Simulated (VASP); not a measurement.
```
Se
1.0
    3.31490    -5.74158     0.00000
    3.31490     5.74158     0.00000
    0.00000     0.00000     5.08869
Se
3
Direct
  0.00000   0.15074   0.66667
  0.84926   0.84926   0.00000
  0.15074   0.00000   0.33333
```

All values below come from RPBE GGA, VASP's PBE PAW potentials (set 64) (plane waves; VASP). Numerical set-up: 520 eV cut-off, 4×4×5 Γ-centred mesh, Gaussian smearing of 0.050 eV, potentials Se.

Without a dispersion term in the relaxation, distances and binding between the weakly bound layers, chains or molecules are unreliable, and so is what depends on them.

Question: The ions and cell shape at fixed volume are relaxed. Give the cell that the relaxation ends in.

Answer: 
```
Se
1.0
    3.34059    -5.78607     0.00000
    3.34059     5.78607     0.00000
    0.00000     0.00000     5.01072
Se
3
Direct
  0.00000   0.14624   0.66667
  0.85376   0.85376   0.00000
  0.14624   0.00000   0.33333
```
Space group P3_121 (152), at a tolerance of 0.03 Å.

Question: How much energy does the relaxation gain?

Answer: The energy (σ→0) changes by -11.7 meV/atom, in 5 ionic steps.

The compound is Se in the trig structure. This cell is one point of a volume scan, at 1.06 of the scan's reference volume, which is itself far above that of real trigonal selenium: the chains stand much too far apart here, as RPBE without dispersion hardly binds them. Symmetry was kept, so distortions that lower it aren't found.
